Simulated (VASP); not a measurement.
Computed with PBE GGA + U (Dudarev), VASP's PBE PAW potentials (set 64) (plane waves; VASP 6.6.1).

The input files of a VASP run:

KPOINTS:
```
Automatic mesh
0
Gamma
8 8 8
0 0 0
```

INCAR:
```
SYSTEM = GaFe3
PREC = Accurate
ENCUT = 400
EDIFF = 1E-6
NELM = 100
ALGO = Normal
LREAL = .FALSE.
LASPH = .TRUE.
ISMEAR = 1
SIGMA = 0.1
GGA = PE
LMAXMIX = 4
ISPIN = 2
LORBIT = 10
LWAVE = .FALSE.
LCHARG = .FALSE.
ISIF = 2
LDAU = .TRUE.
LDAUTYPE = 2
LDAUL = -1 2
LDAUU = 0 5.0
LDAUJ = 0 0
LDAUPRINT = 1
```

POSCAR:
```
GaFe3
1
    0.0000000000     2.8915950000     2.8915950000
    2.8915950000     0.0000000000     2.8915950000
    2.8915950000     2.8915950000     0.0000000000
Ga Fe
1 3
Direct
  0.0000000000   0.0000000000   0.0000000000
  0.5000000000   0.5000000000   0.5000000000
  0.7500000000   0.7500000000   0.7500000000
  0.2500000000   0.2500000000   0.2500000000
```

POTCAR, in this order: Ga_d Fe (PBE.64 set). Program: vasp_std. The INCAR's line for the spin-polarised start is left out here.

Problem. What will the output report for the number of irreducible k-points (NKPTS), largest plane-wave count, number of space-group operations, FFT grid (NGX, NGY, NGZ)?

Solution. 
```yaml
number of irreducible k-points (NKPTS): 29
largest_plane_wave_count: 893
number_of_space_group_operations: 48
FFT grid (NGX, NGY, NGZ): 28 × 28 × 28
```

The structure comes from a computed database's GaFe3 entry (Fm-3m); how it stands against other phases isn't given here. The cell was not relaxed at this level. The run is one of a series of settings (LDAU = .TRUE., LDAUJ = 0 0, LDAUL = -1 2, LDAUTYPE = 2, LDAUU = 0 5.0 against the base run), some of them coarse on purpose.
